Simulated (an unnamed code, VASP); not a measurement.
## GeF (honeycomb Ge sheet capped with F on both sides): VASP beside the unnamed code

Wanted: the spread between two codes on one cell, functional and k mesh. Of the first pair: The structure shown is the start of the unnamed-code relaxation below; VASP solves that cell, so the two are compared at the walk's first step.

Program: the unnamed code. Level of theory: plane waves, with VASP 6.6.1 beside it; PBE. Results are calculated unless marked as measured.

## Step 1: The starting structure

The cell holds 4 atoms: 2 Ge and 2 F. Cell: a = 4.316 Å, b = 4.316 Å, c = 17.040 Å, α = 90.0°, β = 90.0°, γ = 120.0°. As first built, before any earlier steps moved the atoms or strained the cell (in the runner's words): own sheet built from covalent radii; start for a relaxation. Vacuum lies along c.

## Step 2: unnamed code: relaxation, PBE

The unnamed code runs on its PAW soft_1 files.

The two programs are compared at the cell with which this relaxation starts, whose forces are those of its first step.

input.yaml reads:

```yaml
crystal:
  lattice:
    - [4.315650707, -2.891e-07, 0.0]
    - [-2.1578251032, 3.7374632907, 0.0]
    - [0.0, 0.0, 17.04]
  atoms:
    - { symbol: Ge, position: [0.3333333333, 0.6666666667, 0.5165532975] }
    - { symbol: Ge, position: [0.6666666667, 0.3333333333, 0.4834467025] }
    - { symbol: F, position: [0.3333333333, 0.6666666667, 0.620556929] }
    - { symbol: F, position: [0.6666666667, 0.3333333333, 0.379443071] }
kpoints:
  mp_grid: { grid: [7, 7, 1] }
scf:
  occupations: { method: fermi_dirac, width: 0.05 }
  max_iter: 100
  lower_state_search: "off"
hamiltonian:
  xc: pbe
  pseudopotentials: { kind: paw, paw: { folder: soft_1 } }
relax:
  adjacent_minimum: "off"
  f_tol: 0.01
  max_steps: 60
  cell: { fix: [c, alpha, beta] }
```

The run is started by

```bash
$ dft run input.yaml --threads 4 --pin off --max-ram 10240MiB --backend cpu --events-out ev --progress --plain --runs-dir out
```

Numbers of over 12 decimals in the logs are rounded to 6 here.

Log:

```text
Engine: dft, aarch64-unknown-linux-gnu
Pseudopotentials: kind: paw
Pseudopotential: Ge, paw, valence charge 14, recommended cutoff 420 eV (normal), soft_1/Ge.paw
Pseudopotential: F, paw, valence charge 7, recommended cutoff 420 eV (normal), soft_1/F.paw
Functional definition: PBE
  parameter kappa = 0.804
  parameter beta = 0.066725
  exchange = pbe_x(kappa = kappa, mu = beta*pi^2/3)
  correlation = pbe_c(beta = beta)
Crystal: 4 atoms, lattice volume = 274.848 Å³
Basis set: ecut = 420 eV, 5343 PW (Γ), exchange–correlation on 60×60×240 points (8 copies of the dense FFT grid, shifted against one another)
Bands: 26, of which v1, the nominal top of the filled ones, is band 21 counted from 1 (20 counted from 0)
Symmetry: 12 space group operations
Space group: P-3m1 (ITA 164), of the structure as read, at distance tolerance 6.5e-5 Å
k-points: 8 of 49
Non-local potential: Ge, projectors of the file, l = 0: 2, l = 1: 2, l = 2: 3, l = 3: 1
Non-local potential: F, projectors of the file, l = 0: 2, l = 1: 2, l = 2: 1
PAW form: soft (Blöchl's): semilocal exchange-correlation on the pseudo side does not see the compensation charge
PAW one-centre angular grid: Ge, 590 points (default); XC on 64 Gauss nodes
PAW one-centre angular grid: F, 110 points (default); XC on 64 Gauss nodes
Initial density: superposition of atomic densities (neutral atoms: chi_scale 0, normalization atom)
Initial wavefunctions: pseudopotential atomic-orbital guess
Functional: x = pbe(κ = 0.804, μ = 0.219515), c = pbe(β = 0.066725)
SCF iter   1: F=—  HF=-10208.241737 eV  |F-HF|=—  |Δ(HF+E_count)|=         —  Δρ=4.72e-2  dr2=5.97e0  ethr=3.10e-3  ⟨swp⟩=6.9  Hψ=1013  notcnv=0
preconditioner: auto → LDOS  [insulator: Δε(μ)=1.412 eV  Ē_g=19.954 eV  σ=0.050 eV  W_gap=0.51  n_scr=40 (ndim 8)  ℏωp=13.8 eV  f_vac=0.677  D(μ)=0.43/eV (n_scr^D=2)  ε∞_Penn≈1.5  β→1.0]
SCF iter   2: F=—  HF=-10211.550478 eV  |F-HF|=—  |Δ(HF+E_count)|=    3.31e0  Δρ=1.08e-1  dr2=2.63e1  ethr=3.10e-3  ⟨swp⟩=4.9  Hψ=659  notcnv=0  defer=6  recentre
SCF iter   3: F=—  HF=-10206.809003 eV  |F-HF|=—  |Δ(HF+E_count)|=    4.74e0  Δρ=1.61e-2  dr2=8.09e-1  ethr=3.10e-3  ⟨swp⟩=4.0  Hψ=601  notcnv=0  defer=1
SCF iter   4: F=—  HF=-10206.618167 eV  |F-HF|=—  |Δ(HF+E_count)|=   1.91e-1  Δρ=1.78e-3  dr2=2.07e-2  ethr=1.93e-3  ⟨swp⟩=3.0  Hψ=376  notcnv=0  defer=6
SCF iter   5: F=—  HF=-10206.610984 eV  |F-HF|=—  |Δ(HF+E_count)|=   7.18e-3  Δρ=9.20e-4  dr2=3.75e-3  ethr=4.93e-5  ⟨swp⟩=3.0  Hψ=474  notcnv=0  defer=6
SCF iter   6: F=—  HF=-10206.610094 eV  |F-HF|=—  |Δ(HF+E_count)|=   8.90e-4  Δρ=4.18e-4  dr2=7.65e-4  ethr=8.92e-6  ⟨swp⟩=2.0  Hψ=225  notcnv=0  defer=6
SCF iter   7: F=—  HF=-10206.609912 eV  |F-HF|=—  |Δ(HF+E_count)|=   1.82e-4  Δρ=4.64e-5  dr2=6.45e-6  ethr=1.82e-6  ⟨swp⟩=2.0  Hψ=255  notcnv=0  defer=6
SCF iter   8: F=—  HF=-10206.609858 eV  |F-HF|=—  |Δ(HF+E_count)|=   5.42e-5  Δρ=7.28e-6  dr2=1.24e-7  ethr=1.54e-8  ⟨swp⟩=2.0  Hψ=291  notcnv=0  defer=6
SCF iter   9: F=-10206.609858 eV  HF=-10206.609858 eV  |F-HF|=2.12e-8  |Δ(HF+E_count)|=   3.48e-7  Δρ=1.57e-6  dr2=1.09e-8  ethr=2.38e-10  ⟨swp⟩=5.0  Hψ=711  notcnv=0
SCF 1 converged in 9 iterations: F = -10206.609858 eV  dr2 = 1.09e-8
  greatest PAW one-centre occupation: 0.998 electrons in one spin orbital (limit 2), on the Ge atom at site 1 (counted from 0), in its partial waves of l = 2
relax step   1: F+E_penalty+E_count = -10206.60985802 eV  Δ(F+E_penalty+E_count) = +0.000e0 eV  max|allowed force component| = 2.470e-2 eV/Å  Δτ_max = 0.0000 Å  P = -0.036 GPa  Ω = 274.848 Å³  fix = [c, alpha, beta]  reactions: c +0.046 GPa  (9 SCF iters, dr2 threshold 1.00e-7 eV, accepted)
[...]
relax step   2: F+E_penalty+E_count = -10206.61061197 eV  Δ(F+E_penalty+E_count) = -7.540e-4 eV  max|allowed force component| = 3.788e-2 eV/Å  Δτ_max = 0.0123 Å  P = -0.055 GPa  Ω = 273.442 Å³  energy of the carried Pulay correction = +5.450e-4 eV  fix = [c, alpha, beta]  reactions: c -0.064 GPa  (6 SCF iters, dr2 threshold 3.81e-8 eV, accepted)
[...]
relax step   3: F+E_penalty+E_count = -10206.61121639 eV  Δ(F+E_penalty+E_count) = -6.044e-4 eV  max|allowed force component| = 5.453e-3 eV/Å  Δτ_max = 0.0061 Å  P = -0.011 GPa  Ω = 273.132 Å³  energy of the carried Pulay correction = +6.653e-4 eV  fix = [c, alpha, beta]  reactions: c +0.001 GPa  (5 SCF iters, dr2 threshold 8.97e-8 eV, accepted)
[...]
relax step   4: F+E_penalty+E_count = -10206.61050696 eV  Δ(F+E_penalty+E_count) = +7.094e-4 eV  max|allowed force component| = 5.151e-3 eV/Å  Δτ_max = 0.0000 Å  P = -0.016 GPa  Ω = 273.132 Å³  fix = [c, alpha, beta]  reactions: c -0.013 GPa  stress off target by 1.68e-2 GPa on what of the cell is left free  SCF on the basis re-selected at this cell (its energy is not comparable with the rows above)  (6 SCF iters)
basis re-selected at this cell: Δ(F+E_penalty+E_count) = +7.094e-4 eV, ΔP = -0.005 GPa vs the last step (what re-selecting the basis moved, of the pressure what is left beyond the Pulay correction that the steps carried, after the strain that the cell walked since its last selection, with what the two solves' SCF thresholds leave and, on support functions, any second-order correction that the steps lacked; it is no m [...]
SCF converged after 6 iterations
Free energy (F): -10206.610507 eV
Harris-Foulkes:  -10206.610507 eV  (|F-HF|=5.28e-11)
Internal energy: -10206.607300 eV  (E = F + TS)
E sigma→0 (E₀):  -10206.608904 eV
Entropy (-TS):   -0.003207 eV (-0.802 meV/atom)
Fermi energy:    -3.781453 eV
--- Per-component energies (eV) ---
  E_band       = -822.361452
  E_kinetic    = 576.179507
  E_local      = -22129.009133  (includes V_loc(G=0)·N_el)
  E_nonlocal   = 609.278885
  E_hartree    = 10586.190832
  E_xc         = -294.770501
  E_vxc        = -324.153605  (∫ρ·V_xc dr)
  E_paw        = -4435.654603  (= ΣΔE_a)
  E_vpaw       = -727.040123  (= ΣTr[D̂ρ^β])
  E_aug_tail   = 0.001436  (compensation charges beyond the density's cutoff)
  E_ewald      = 4881.176279
  E_smearing   = -0.003207  (= −TS)
  E_closure    = 0.000000  (closes the sum)
  Σ components = -10206.610507   (vs F -10206.610507, Δ=0.00e0)
--- Forces (eV/Å), atoms counted from 1 ---
  atom   1  Ge     0.00000000     0.00000000    -0.00073510
  atom   2  Ge    -0.00000000    -0.00000000     0.00073510
  atom   3  F      0.00000000     0.00000000    -0.00515093
  atom   4  F     -0.00000000    -0.00000000     0.00515093
  max |Σ_I F_I| component: 1.16e-18 eV/Å
--- Stress (GPa, compression-positive) ---
       -0.016764      -0.000000       0.000000
       -0.000000      -0.016764       0.000000
       -0.000000       0.000000      -0.013194
  P = ⅓ Tr σ = -0.0156 GPa (-0.156 kbar)
--- Relaxed structure (3 steps of the walk, 3 accepted, 1 SCFs on fresh bases) ---
  F+E_penalty+E_count = -10206.61050696 eV   max|allowed force component| = 5.151e-3 eV/Å   (the final SCF, on the basis selected at the relaxed cell)
  cell:  # Å, volume = 273.1324 Å³
    - [4.302159, -2.881571307897357e-7, 0]
    - [-2.151079, 3.725779, 0]
    - [0, 0, 17.04]
  atoms:
    - { symbol: Ge, position: [0.333333, 0.666667, 0.516919] }
    - { symbol: Ge, position: [0.666667, 0.333333, 0.483081] }
    - { symbol: F, position: [0.333333, 0.666667, 0.620920] }
    - { symbol: F, position: [0.666667, 0.333333, 0.379080] }
```

Wall time 3.3 s (4 threads of Arm Neoverse V1, shared host); peak memory 0.55 GiB.

In the SCF lines HF is the Harris–Foulkes energy and dr2 the Hartree energy of the density residual, in eV; the loop may stop once dr2 is under the threshold and the program's other checks hold. Hψ counts applications of the Hamiltonian.

## Step 3: VASP: single point, PBE, start cell, pair 1

The same cell, functional, mesh and smearing now go to VASP, with its own data sets.

Lines of VASP's logs that name or quote its potential files are left out.

INCAR reads:

```
SYSTEM = GeF
PREC = Accurate
ENCUT = 520
EDIFF = 1E-06
NELM = 120
ISMEAR = -1
SIGMA = 0.05
LREAL = .FALSE.
ALGO = Normal
GGA = PE
NBANDS = 27
LORBIT = 11
LWAVE = .FALSE.
LCHARG = .FALSE.
ISIF = 2
LASPH = .TRUE.
GGA_COMPAT = .FALSE.
```

POSCAR reads:

```
GeF
1.0
    4.3156510000      0.0000000000      0.0000000000
   -2.1578250000      3.7374630000      0.0000000000
    0.0000000000      0.0000000000     17.0400000000
Ge F
2 2
Direct
    0.3333332561      0.6666666667      0.5165532864
    0.6666665122      0.3333333333      0.4834467136
    0.3333332561      0.6666666667      0.6205569249
    0.6666665122      0.3333333333      0.3794430751
```

KPOINTS reads:

```
Automatic mesh
0
Gamma
7 7 1
0 0 0
```

PAW data sets: Ge_d and F (PBE family, release 64).

The run is started by

```bash
$ mpirun -np 1 vasp_std
```

Log:

```text
[banner, memory and clock lines left out]
running    1 mpi-ranks, on    1 nodes
 distrk:  each k-point on    1 cores,    1 groups
 distr:  one band on    1 cores,    1 groups

 POSCAR found type information on POSCAR GeF
 POSCAR found :  2 types and       4 ions
 LDA part: xc-table for (Slater+PW92), standard interpolation
 POSCAR, INCAR and KPOINTS ok, starting setup
 FFT: planning ... GRIDC
 FFT: planning ... GRID_SOFT
 FFT: planning ... GRID
 WAVECAR not read
 entering main loop
       N       E                     dE             d eps       ncg     rms          rms(c)
DAV:   1     0.414832353016E+03    0.41483E+03   -0.20882E+04   504   0.196E+03
DAV:   2     0.511231479549E+02   -0.36371E+03   -0.35253E+03   542   0.464E+02
DAV:   3    -0.170995391364E+02   -0.68223E+02   -0.67927E+02   588   0.186E+02
DAV:   4    -0.197170475136E+02   -0.26175E+01   -0.26132E+01   516   0.467E+01
DAV:   5    -0.198021231423E+02   -0.85076E-01   -0.85007E-01   628   0.794E+00    0.808E+00
DAV:   6    -0.180711723987E+02    0.17310E+01   -0.66552E+00   676   0.379E+01    0.352E+00
DAV:   7    -0.181075015698E+02   -0.36329E-01   -0.96807E-01   471   0.602E+00    0.222E+00
DAV:   8    -0.180821236341E+02    0.25378E-01   -0.15541E-01   594   0.550E+00    0.716E-01
DAV:   9    -0.180740643049E+02    0.80593E-02   -0.40873E-02   716   0.446E+00    0.153E-01
DAV:  10    -0.180772654257E+02   -0.32011E-02   -0.84736E-03   496   0.684E-01    0.866E-02
DAV:  11    -0.180784640683E+02   -0.11986E-02   -0.12941E-03   474   0.315E-01    0.335E-02
DAV:  12    -0.180788222397E+02   -0.35817E-03   -0.30759E-04   493   0.243E-01    0.247E-02
DAV:  13    -0.180792748362E+02   -0.45260E-03   -0.65710E-04   466   0.202E-01    0.158E-02
DAV:  14    -0.180792886217E+02   -0.13786E-04   -0.85935E-05   517   0.154E-01    0.101E-02
DAV:  15    -0.180792662579E+02    0.22364E-04   -0.23721E-05   451   0.617E-02    0.736E-03
DAV:  16    -0.180792561966E+02    0.10061E-04   -0.12851E-05   490   0.914E-02    0.237E-03
DAV:  17    -0.180792462844E+02    0.99122E-05   -0.33386E-06   504   0.199E-02    0.174E-03
DAV:  18    -0.180792575055E+02   -0.11221E-04   -0.85912E-07   386   0.155E-02    0.962E-04
DAV:  19    -0.180792711947E+02   -0.13689E-04   -0.10442E-06   397   0.746E-03    0.621E-04
DAV:  20    -0.180792732382E+02   -0.20435E-05   -0.13804E-07   390   0.392E-03    0.171E-04
DAV:  21    -0.180792746806E+02   -0.14425E-05   -0.81159E-08   352   0.275E-03    0.164E-04
DAV:  22    -0.180792748371E+02   -0.15653E-06   -0.19842E-08   286   0.219E-03
   1 F= -.18079275E+02 E0= -.18077671E+02  d E =-.320673E-02
```

(Continued in part 2 of 2.)

[Lines on the potential files, build, host, timing and source positions are cut from VASP's logs without a mark.]

[Logs are printed without paths, hosts, clocks, repeated set-up lines and the standing remarks that a program may print on its own settings, such as how far it seeks lower states.]

[Hosts, paths, dates, database ids (printed as entryN), source tags and the programs' standing remarks are cut or masked in the printed files.]

[VASP runs that did not converge can be left out without a line of their own.]
